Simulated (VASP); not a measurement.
# LaSe2 (R-3m) in VASP: further runs, part 2 of 2

VASP 6.6.1.

## Step 4: Single point, PBEsol (27.72 Å³/atom)

The input, INCAR:

```
SYSTEM = LaSe2
PREC     = Accurate       ! precision mode
ENCUT    = 520            ! plane-wave cutoff, eV
EDIFF    = 1E-6           ! SCF threshold, eV
ISMEAR   = 0              ! smearing method
SIGMA    = 0.05           ! smearing width, eV
LREAL    = .False.        ! projectors in reciprocal space
LASPH    = .True.         ! aspherical terms in the spheres
NELM     = 100            ! most SCF steps
ALGO     = Fast           ! electronic algorithm
ISIF     = 2              ! what is computed and relaxed
LWAVE    = .False.        ! write WAVECAR
LCHARG   = .False.        ! write CHGCAR
GGA      = PS             ! functional
NBANDS   = 18             ! bands
```

The input, KPOINTS:

```
Automatic mesh
0
Gamma
  8 8 8
  0 0 0
```

The input, POSCAR:

```
LaSe2
1.0
    2.4475103681      1.4130707699      4.0077521712
   -2.4475103681      1.4130707699      4.0077521712
    0.0000000000     -2.8261415398      4.0077521712
La Se
1 2
Direct
    0.0000000000      0.0000000000      0.0000000000
    0.2497250149      0.2497250149      0.2497250149
    0.7502749851      0.7502749851      0.7502749851
```

Potentials or basis: VASP PAW PBE potentials, release 64 (La, Se).

Command:

```bash
$ cat potpaw_PBE.64/La/POTCAR potpaw_PBE.64/Se/POTCAR > POTCAR
$ mpirun -np 1 vasp_std > vasp.out
```

OUTCAR:

```text
SYSTEM = LaSe2
   PREC = Accurate
   ENCUT = 520
   EDIFF = 1E-6
   ISMEAR = 0
   LREAL = .False.
   LASPH = .True.
   NELM = 100
   ISIF = 2
   GGA = PS

 ion  position               nearest neighbor table
   1  0.000  0.000  0.000-   3 3.00   3 3.00   2 3.00   2 3.00   3 3.00   2 3.00   3 3.00   2 3.00

   2  0.250  0.250  0.250-   1 3.00   1 3.00   1 3.00   1 3.00
   3  0.750  0.750  0.750-   1 3.00   1 3.00   1 3.00   1 3.00

  LATTYP: Found a trigonal (rhomboedric) cell.
 ALAT       =     4.9039936244
 COS(alpha) =     0.5018280365

  Lattice vectors:

 A1 = (   2.4475103681,   1.4130707699,   4.0077521712)
 A2 = (  -2.4475103681,   1.4130707699,   4.0077521712)
 A3 = (   0.0000000000,  -2.8261415398,   4.0077521712)

Analysis of symmetry for initial positions (statically):
=====================================================================
 Subroutine PRICEL returns:
 Original cell was already a primitive cell.

 Routine SETGRP: Setting up the symmetry group for a
 trigonal (rhombohedral) supercell.

 Subroutine GETGRP returns: Found 12 space group operations
 (whereof 12 operations were pure point group operations)
[... 166 lines left out ...]

 E-fermi :   4.5315     XC(G=0):  -9.5799

 val. band max:        4.5247057123   @ k =  -0.3750   0.3750   0.3750
 cond. band min:       4.5813899643   @ k =   0.3750   0.1250   0.1250
 fundamental gap:      0.0566842520
 Fermi energy:         4.5315154783

 k-point     1 :       0.0000    0.0000    0.0000
  band No.  band energies     occupation
      1     -26.9357      2.00000
      2     -10.7180      2.00000
      3     -10.7174      2.00000
      4     -10.7174      2.00000
      5      -8.0344      2.00000
      6      -6.2889      2.00000
[... 481 lines left out ...]
      5      -7.2850      2.00000
      6      -6.6125      2.00000
[... 10 lines left out ...]
     17       8.0810      0.00000
     18       8.1864      0.00000

 [... further k-points ...]

------------------------ aborting loop because EDIFF is reached ----------------------------------------

  FORCE on cell =-STRESS in cart. coord.  units (eV):
  Direction    XX          YY          ZZ          XY          YZ          ZX
  --------------------------------------------------------------------------------------
  -------------------------------------------------------------------------------------
  Total        1.3594483      1.3594483      1.3369560      0.0000000      0.0000000      0.0000000
  in kB       26.1898328     26.1898328     25.7565165      0.0000000      0.0000000      0.0000000
  external PRESSURE =      26.0453940 kB  Pullay stress =       0.0000000 kB

 VOLUME and BASIS-vectors are now :
 -----------------------------------------------------------------------------
  energy-cutoff  :      520.00
  volume of cell :       83.16
      direct lattice vectors                 reciprocal lattice vectors
     2.447510368  1.413070770  4.007752171     0.204289227  0.117946440  0.083172142
    -2.447510368  1.413070770  4.007752171    -0.204289227  0.117946440  0.083172142
     0.000000000 -2.826141540  4.007752171     0.000000000 -0.235892880  0.083172142

 POSITION                                       TOTAL-FORCE (eV/Angst)
 -----------------------------------------------------------------------------------
      0.00000      0.00000      0.00000         0.000000      0.000000     -0.000000
      0.00000      0.00000      3.00251        -0.000000     -0.000000     -0.000023
      0.00000      0.00000      9.02075        -0.000000      0.000000      0.000023
 -----------------------------------------------------------------------------------
    total drift:                               -0.000000     -0.000000      0.000000

  FREE ENERGIE OF THE ION-ELECTRON SYSTEM (eV)
  ---------------------------------------------------
  free  energy   TOTEN  =       -17.3421070039 eV

  energy  without entropy=      -17.3363681247  energy(sigma->0) =      -17.33923756
```

OSZICAR:

```text
N       E                     dE             d eps       ncg     rms          rms(c)
DAV:   1     0.198804422739E+03    0.19880E+03   -0.85129E+03  2348   0.150E+03
DAV:   2     0.199857016781E+02   -0.17882E+03   -0.16952E+03  2900   0.240E+02
DAV:   3    -0.154320024913E+02   -0.35418E+02   -0.33892E+02  3666   0.131E+02
[... 23 lines left out ...]
RMM:  27    -0.173421026580E+02   -0.18328E-05   -0.17323E-05  3297   0.303E-02    0.808E-04
RMM:  28    -0.173421041216E+02   -0.14636E-05   -0.15999E-05  3213   0.269E-02    0.206E-03
RMM:  29    -0.173421052537E+02   -0.11321E-05   -0.11414E-05  3154   0.257E-02    0.108E-03
RMM:  30    -0.173421061557E+02   -0.90202E-06   -0.10525E-05  3094   0.242E-02    0.272E-03
RMM:  31    -0.173421070039E+02   -0.84826E-06   -0.89284E-06  3010   0.213E-02
   1 F= -.17342107E+02 E0= -.17339238E+02  d E =-.573888E-02
```

stdout:

```text
POSCAR found type information on POSCAR LaSe
 POSCAR found :  2 types and       3 ions
 scaLAPACK will be used
 -----------------------------------------------------------------------------
|                                                                             |
|                                                                             |
|     You enforced a specific xc type in the INCAR file but a different       |
|     I HOPE YOU KNOW WHAT YOU ARE DOING!                                     |
|                                                                             |
 -----------------------------------------------------------------------------

 LDA part: xc-table for (Slater+PW92), standard interpolation
 POSCAR, INCAR and KPOINTS ok, starting setup
 FFT: planning ... GRIDC
 FFT: planning ... GRID_SOFT
 FFT: planning ... GRID
 WAVECAR not read
 entering main loop
WARNING in EDDRMM: call to ZHEGV failed, returncode =   8  4      9
WARNING in EDDRMM: call to ZHEGV failed, returncode =   6  3      9
WARNING in EDDRMM: call to ZHEGV failed, returncode =   6  3      9
WARNING in EDDRMM: call to ZHEGV failed, returncode =   6  3      9
WARNING in EDDRMM: call to ZHEGV failed, returncode =   6  3      8
WARNING in EDDRMM: call to ZHEGV failed, returncode =   8  4      1
```

It took 8.5 min on 1 thread of Oxide Virtual Turin-like, shared host; peak memory 0.26 GiB.

Results:

```
Free energy            : -17.3421 eV
Pressure               : 2.6 GPa
Band gap on the k mesh : zero (an odd number of electrons rules out a gap without spin polarisation)
```

Levels at points of the mesh, in eV from the Fermi level:
| k point | band 8 | band 9 | band 10 | band 11 | band 12 | band 13 | band 14 | band 15 | band 16 | band 17 |
| --- | --- | --- | --- | --- | --- | --- | --- | --- | --- | --- |
| (0.00, 0.00, 0.00) | -3.39 | -3.39 | 0.10 | 0.10 | 0.11 | 2.54 | 2.54 | 3.50 | 3.50 | 3.50 |
| (0.50, 0.00, 0.00) | -2.61 | -1.64 | -1.55 | -1.01 | -0.99 | 3.12 | 3.38 | 3.38 | 3.50 | 3.72 |
| (0.50, 0.50, 0.00) | -2.21 | -2.20 | -0.42 | -0.41 | 0.57 | 2.71 | 3.13 | 3.36 | 3.36 | 3.49 |
| (0.50, 0.50, 0.50) | -2.61 | -1.64 | -1.55 | -1.01 | -1.01 | 3.12 | 3.23 | 3.38 | 3.38 | 3.51 |

Caveat: the PAW data sets were made with another functional, which shifts forces and pressure a little; spin-orbit coupling is left out, which moves the levels of the heavy elements.

## Step 5: Summary

| task | cell | cutoff (eV) | gap on the mesh (eV) | pressure (GPa) |
| --- | --- | --- | --- | --- |
| relaxation of shape and atoms at fixed volume | relaxed from a = 4.904 Å, angles 59.9°, 3 atoms | 600 | none | 2.6 |
| relaxation of shape and atoms at fixed volume | relaxed from a = 4.938 Å, angles 59.9°, 3 atoms | 600 | none | 1.3 |
| single point | a = 4.904 Å, angles 59.9°, 3 atoms | 520 | none | 2.6 |

Alike in all rows: level PBEsol; potentials or basis VASP PAW PBE potentials, release 64 (La, Se); no spin polarisation; k mesh 8 × 8 × 8; smearing gaussian 0.05 eV.

Caveats: the PAW data sets were made with another functional, which shifts forces and pressure a little; spin-orbit coupling is left out, which moves the levels of the heavy elements.

Total energies depend on the potentials used, so only differences within one code and one set of settings carry meaning.

The gap in the log of VASP goes by the Fermi energy; the results here count the filled bands.